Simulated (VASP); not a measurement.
Computed with G0W0 on PBE orbitals, VASP's PBE PAW potentials (set 64) (plane waves; VASP).

The input files of a VASP run:

File KPOINTS:
```
Automatic mesh
0
Gamma
4 4 3
0 0 0
```

### POSCAR
```
Te
1.0
  4.6182100000   0.0000000000   0.0000000000
 -2.3091050000   3.9994870000   0.0000000000
  0.0000000000   0.0000000000   5.8851100000
Te
3
Cartesian
 -0.5905074217   1.0227888105   1.9617013716
  1.7185975784   2.9766981895   0.0000000000
  1.1810148433   0.0000000000   3.9234086284
```

INCAR:
```
ALGO  =  EVGW0
ENCUT  =  350
ENCUTGW  =  170
GGA  =  PE
ISMEAR  =  0
LASPH  =  .TRUE.
LCHARG  =  .FALSE.
LREAL  =  .FALSE.
LSPECTRALGW  =  .TRUE.
LWAVE  =  .FALSE.
NBANDS  =  132
NBANDSGW  =  17
NELMGW  =  1
NOMEGA  =  64
PREC  =  Normal
SIGMA  =  0.01
SYSTEM  =  Te
```

POTCAR, in this order: Te_GW (PBE.64 set). Program: vasp_std. Read from the step before: WAVECAR, WAVEDER.

Output

File OSZICAR:
```
energies w=
    0.000    0.000    0.415    0.000    0.829    0.000    1.241    0.000
    1.651    0.000    2.057    0.000    2.459    0.000    2.856    0.000
    3.248    0.000    3.635    0.000    4.017    0.000    4.393    0.000
    4.764    0.000    5.130    0.000    5.491    0.000    5.848    0.000
    6.202    0.000    6.552    0.000    6.900    0.000    7.246    0.000
    7.591    0.000    7.935    0.000    8.279    0.000    8.625    0.000
    8.972    0.000    9.322    0.000    9.676    0.000   10.035    0.000
   10.400    0.000   10.772    0.000   11.152    0.000   11.542    0.000
   11.944    0.000   12.359    0.000   12.789    0.000   13.237    0.000
   13.704    0.000   14.194    0.000   14.709    0.000   15.254    0.000
   15.832    0.000   16.450    0.000   17.111    0.000   17.823    0.000
   18.595    0.000   19.436    0.000   20.357    0.000   21.375    0.000
   22.506    0.000   23.773    0.000   25.204    0.000   26.838    0.000
   28.720    0.000   30.917    0.000   33.515    0.000   36.637    0.000
   40.459    0.000   45.245    0.000   51.410    0.000   59.641    0.000
   71.171    0.000   88.446    0.000  117.124    0.000  173.889    0.000
NQ=   1    0.0000    0.0000    0.0000,
 performed        146000 updates of chi_q(r,r)
NQ=   2    0.2500   -0.0000    0.0000,
 performed        440000 updates of chi_q(r,r)
NQ=   3    0.5000   -0.0000    0.0000,
 performed        649000 updates of chi_q(r,r)
NQ=   4    0.2500    0.2500    0.0000,
 performed        880000 updates of chi_q(r,r)
NQ=   5    0.0000    0.0000    0.3333,
 performed       1062000 updates of chi_q(r,r)
NQ=   6    0.2500   -0.0000    0.3333,
 performed       1356000 updates of chi_q(r,r)
NQ=   7    0.0000    0.2500    0.3333,
 performed       1650000 updates of chi_q(r,r)
NQ=   8    0.5000   -0.0000    0.3333,
 performed       1944000 updates of chi_q(r,r)
NQ=   9    0.2500    0.2500    0.3333,
 performed       2265000 updates of chi_q(r,r)
 resolving degeneracies of screened two electron integrals
```

OUTCAR:
```


 k-point   1 :       0.0000    0.0000    0.0000
  band No.  KS-energies  QP-energies   sigma(KS)   V_xc(KS)     V^pw_x(r,r')   Z            occupation Imag(sigma)

      1      -8.1872      -7.9524     -10.4517     -10.8521     -17.6579       0.5866       2.0000       1.2019
      2      -4.9783      -4.8966     -11.2030     -11.3289     -16.5217       0.6487       2.0000       0.8233
      3      -4.9783      -4.8966     -11.2030     -11.3289     -16.5217       0.6487       2.0000       0.8233
      4       2.0687       1.8636     -10.5288     -10.2338     -12.6794       0.6949       2.0000       0.1676
      5       2.2795       2.1478     -10.8835     -10.6980     -12.6589       0.7096       2.0000       0.1260
      6       2.2795       2.1478     -10.8835     -10.6980     -12.6589       0.7096       2.0000       0.1260
      7       3.5418       3.3041     -10.3614     -10.0199     -12.2702       0.6962       2.0000       0.1055
      8       3.5418       3.3041     -10.3614     -10.0199     -12.2702       0.6962       2.0000       0.1055
      9       4.5213       4.2863     -10.6580     -10.3276     -12.2162       0.7112       2.0000       0.0692
     10       6.2324       6.4450     -10.1022     -10.4011      -6.8460       0.7113       0.0000      -0.0710
     11       6.2324       6.4450     -10.1022     -10.4011      -6.8460       0.7113       0.0000      -0.0710
     12       6.7135       6.9021      -9.9451     -10.2113      -6.3995       0.7085       0.0000      -0.0840
     13      10.2474      10.1889      -7.9714      -7.8934      -3.7504       0.7497       0.0000      -0.1449
     14      10.2474      10.1889      -7.9714      -7.8934      -3.7504       0.7497       0.0000      -0.1449
     15      10.8089      10.9218      -7.5546      -7.7028      -3.3105       0.7623       0.0000      -0.1524
     16      11.6781      11.6896      -8.3132      -8.3287      -3.7424       0.7368       0.0000      -0.2130
     17      11.6781      11.6896      -8.3132      -8.3287      -3.7424       0.7368       0.0000      -0.2130

 k-point   2 :       0.2500   -0.0000    0.0000
  band No.  KS-energies  QP-energies   sigma(KS)   V_xc(KS)     V^pw_x(r,r')   Z            occupation Imag(sigma)

      1      -7.8685      -7.6668     -10.6183     -10.9613     -17.5886       0.5879       2.0000       1.1071
      2      -5.1787      -5.0818     -11.1543     -11.3042     -16.5995       0.6462       2.0000       0.8392
      3      -4.9164      -4.8254     -11.2578     -11.3981     -16.5309       0.6482       2.0000       0.7905
      4       0.8402       0.6358     -10.1132      -9.8155     -13.0289       0.6866       2.0000       0.3330
      5       1.4374       1.2677     -10.5125     -10.2683     -12.8916       0.6951       2.0000       0.2151
      6       1.9258       1.7308     -10.3962     -10.1142     -12.8261       0.6913       2.0000       0.2146
      7       3.6543       3.4671     -10.4404     -10.1758     -11.9146       0.7075       2.0000       0.0866
      8       4.0463       3.8490     -10.6302     -10.3533     -12.0063       0.7126       2.0000       0.0720
      9       4.3481       4.1314     -10.7341     -10.4297     -12.2178       0.7119       2.0000       0.0700
     10       6.1891       6.3680      -9.8188     -10.0676      -6.6355       0.7191       0.0000      -0.0670
     11       6.3436       6.5311      -9.8863     -10.1473      -6.6594       0.7185       0.0000      -0.0701
     12       7.1143       7.2915     -10.2049     -10.4553      -6.8161       0.7077       0.0000      -0.0946
     13       9.3054       9.2080      -7.6233      -7.4933      -3.5323       0.7494       0.0000      -0.1117
     14      10.4179      10.3732      -7.7621      -7.7020      -3.3896       0.7446       0.0000      -0.1554
     15      11.6365      11.6302      -7.9769      -7.9684      -3.3638       0.7418       0.0000      -0.2117
     16      12.3181      12.4004      -8.7014      -8.8119      -3.9257       0.7448       0.0000      -0.3092
     17      12.7081      12.7807      -8.0238      -8.1204      -3.2250       0.7509       0.0000      -0.3420

 k-point   3 :       0.5000   -0.0000    0.0000
  band No.  KS-energies  QP-energies   sigma(KS)   V_xc(KS)     V^pw_x(r,r')   Z            occupation Imag(sigma)

      1      -7.4107      -7.2364     -10.8872     -11.1791     -17.5259       0.5971       2.0000       0.9630
      2      -5.5912      -5.4894     -10.9347     -11.0906     -16.6625       0.6535       2.0000       0.9592
      3      -4.8460      -4.7491     -11.3262     -11.4762     -16.5393       0.6458       2.0000       0.7555
      4       0.5911       0.3969     -10.1890      -9.9055     -13.1864       0.6849       2.0000       0.3529
      5       0.9827       0.7920     -10.3690     -10.0936     -12.9893       0.6922       2.0000       0.2656
      6       1.8588       1.6518     -10.2280      -9.9268     -12.7803       0.6874       2.0000       0.2312
      7       2.0922       1.8861      -9.8885      -9.5904     -12.3600       0.6912       2.0000       0.2424
      8       3.9919       3.7806     -10.4855     -10.1895     -11.8333       0.7139       2.0000       0.0722
      9       4.2966       4.0962     -10.7442     -10.4634     -12.1622       0.7138       2.0000       0.0697
     10       6.2275       6.3867      -9.7284      -9.9485      -6.5717       0.7233       0.0000      -0.0660
     11       6.3642       6.5279      -9.7125      -9.9397      -6.4889       0.7203       0.0000      -0.0697
     12       8.5480       8.4279      -7.5305      -7.3716      -3.6519       0.7558       0.0000      -0.0909
     13       8.7606       8.9639     -10.9012     -11.1934      -6.6960       0.6958       0.0000      -0.2737
     14      12.1149      12.1094      -8.1838      -8.1765      -3.3667       0.7449       0.0000      -0.3085
     15      13.6258      13.6869      -8.5221      -8.6040      -3.4580       0.7461       0.0000      -0.4413
     16      13.8186      13.8855      -8.4325      -8.5220      -3.3008       0.7469       0.0000      -0.4023
     17      14.0012      14.0578      -8.2487      -8.3237      -3.0205       0.7544       0.0000      -0.4656

 k-point   4 :       0.2500    0.2500    0.0000
  band No.  KS-energies  QP-energies   sigma(KS)   V_xc(KS)     V^pw_x(r,r')   Z            occupation Imag(sigma)

      1      -7.4294      -7.2568     -10.8705     -11.1600     -17.5219       0.5963       2.0000       0.9738
      2      -5.3757      -5.2766     -11.0599     -11.2137     -16.6365       0.6445       2.0000       0.8873
      3      -5.0699      -4.9760     -11.1990     -11.3454     -16.5721       0.6414       2.0000       0.8120
      4       0.7603       0.5597     -10.2086      -9.9174     -13.0723       0.6889       2.0000       0.3219
      5       0.8139       0.6131     -10.2491      -9.9580     -13.0442       0.6900       2.0000       0.3071
      6       2.0956       1.9113     -10.3132     -10.0489     -12.5302       0.6974       2.0000       0.1937
      7       2.7834       2.5766     -10.1399      -9.8416     -12.2176       0.6934       2.0000       0.1541
      8       3.0807       2.8994     -10.2695     -10.0129     -11.9223       0.7062       2.0000       0.1123
      9       3.2885       3.0679     -10.2106      -9.8934     -12.1178       0.6954       2.0000       0.1207
     10       7.2510       7.4064     -10.1738     -10.3943      -6.6254       0.7046       0.0000      -0.1086
     11       7.6492       7.8205     -10.3509     -10.5942      -6.7218       0.7042       0.0000      -0.1331
     12       7.8723       8.0521     -10.4246     -10.6819      -6.7005       0.6986       0.0000      -0.1464
     13       9.6663       9.6038      -7.8377      -7.7538      -3.6258       0.7450       0.0000      -0.1348
     14      10.2450      10.1953      -7.9600      -7.8928      -3.5454       0.7405       0.0000      -0.1790
     15      12.5465      12.5889      -8.2427      -8.2997      -3.5235       0.7438       0.0000      -0.2784
     16      13.0405      13.1121      -8.3000      -8.3965      -3.3561       0.7422       0.0000      -0.3395
     17      14.3479      14.4965      -8.5622      -8.7604      -3.3987       0.7500       0.0000      -0.4584

 k-point   5 :       0.0000    0.0000    0.3333
  band No.  KS-energies  QP-energies   sigma(KS)   V_xc(KS)     V^pw_x(r,r')   Z            occupation Imag(sigma)

      1      -7.7924      -7.5981     -10.5730     -10.8984     -17.5162       0.5972       2.0000       1.1552
      2      -6.6570      -6.5286     -10.8456     -11.0481     -17.1129       0.6334       2.0000       1.0347
      3      -3.3652      -3.2212     -11.5245     -11.7294     -15.9725       0.7027       2.0000       0.6707
      4       1.4972       1.3411     -10.9370     -10.7146     -13.1018       0.7017       2.0000       0.1701
      5       2.2992       2.1041     -10.6263     -10.3471     -12.6909       0.6987       2.0000       0.1520
      6       2.6092       2.4422     -10.8217     -10.5842     -12.6862       0.7031       2.0000       0.1255
      7       3.7143       3.4968     -10.3803     -10.0704     -12.0893       0.7021       2.0000       0.0935
      8       3.8182       3.5709     -10.5738     -10.2204     -12.4956       0.6998       2.0000       0.0936
      9       4.2816       4.0488     -10.6451     -10.3159     -12.2795       0.7074       2.0000       0.0758
     10       5.8206       5.9808      -9.5676      -9.7877      -6.4821       0.7279       0.0000      -0.0597
     11       5.8912       6.0441      -9.9068     -10.1196      -6.8527       0.7186       0.0000      -0.0616
     12       6.0433       6.2136      -9.4676      -9.7015      -6.1939       0.7281       0.0000      -0.0656
     13       9.7063       9.6721      -7.9130      -7.8672      -3.7157       0.7460       0.0000      -0.1197
     14      10.5851      10.5307      -7.7759      -7.7028      -3.4410       0.7431       0.0000      -0.1441
     15      10.9947      10.9411      -7.8062      -7.7340      -3.3971       0.7427       0.0000      -0.1609
     16      11.7939      11.8398      -8.5650      -8.6264      -3.8127       0.7481       0.0000      -0.3409
     17      12.3081      12.4251      -8.1366      -8.2918      -3.3835       0.7536       0.0000      -0.3543

 k-point   6 :       0.2500   -0.0000    0.3333
  band No.  KS-energies  QP-energies   sigma(KS)   V_xc(KS)     V^pw_x(r,r')   Z            occupation Imag(sigma)

...
```
(Selected blocks of OUTCAR.)

The mesh is coarse and the basis finite, so the quasiparticle values are not converged.

The structure comes from a computed database's Te entry (P3_221); how it stands against other phases isn't given here. The cell was not relaxed at this level.
